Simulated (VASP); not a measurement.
A run of VASP 6.6.1 is set up as follows.

File POSCAR:

```
PbSO
1.0
    3.5994623529      0.0000000000      0.0000000000
   -1.7997311764      3.1172258376      0.0000000000
    0.0000000000      0.0000000000     18.5312000000
Pb O S
1 1 1
Direct
    0.0000000000      0.0000000000      0.5171796608
    0.3333333333      0.6666666667      0.5682966159
    0.6666666667      0.3333333333      0.4317033841
```

File INCAR.step1:

```
SYSTEM = PbSO
ALGO = Normal ; DIPOL = 0.5 0.5 0.506
EDIFF = 1E-4 ; ENCUT = 520
GGA = PE ; IDIPOL = 3
ISMEAR = -1 ; LASPH = .True.
LCHARG = .False. ; LDIPOL = .True.
LREAL = .False. ; LWAVE = .True.
NBANDS = 20 ; NELM = 100
PREC = Accurate ; SIGMA = 0.02
```

File INCAR.step2:

```
SYSTEM = PbSO
ALGO = Normal ; DIPOL = 0.5 0.5 0.506
EDIFF = 1E-7 ; ENCUT = 520
IDIPOL = 3 ; ISIF = 2
ISMEAR = -1 ; ISTART = 1
LASPH = .True. ; LCHARG = .True.
LDIPOL = .True. ; LELF = .True.
LMIXTAU = .True. ; LREAL = .False.
LVACPOTAV = .True. ; LVHAR = .True.
LWAVE = .False. ; METAGGA = R2SCAN
NBANDS = 20 ; NELM = 100
PREC = Accurate ; SIGMA = 0.02
```

The input KPOINTS:

```
k-points
0
Gamma
  15 15 1
  0 0 0
```

Potentials or basis: VASP PAW PBE potentials, release 64 (Pb_d, O, S).

Run with:

```sh
$ cat potpaw_PBE.64/Pb_d/POTCAR potpaw_PBE.64/O/POTCAR potpaw_PBE.64/S/POTCAR > POTCAR
$ cp INCAR.step1 INCAR
$ mpirun -np 1 vasp_std > vasp.out
$ cp INCAR.step2 INCAR
$ mpirun -np 1 vasp_std > vasp.out
```

(1) Estimate the ionisation potential of the upper face.

(2) Predict the band gap on the k mesh.

(3) Estimate the largest force.

Answers

(1) 6.79 eV.

(2) 0.42 eV, direct.

(3) 0.067 eV/Å.

Caveat: the PAW data sets were made with another functional, which shifts forces and pressure a little; spin-orbit coupling is left out, which as a rule narrows the gap of such compounds by several tenths of an eV.

Cost: the r2SCAN single point behind this (3 atoms in its input) took 21 min on one MPI rank of Intel Xeon Platinum 8375C (Ice Lake). The host was shared with other jobs, which can slow a run.
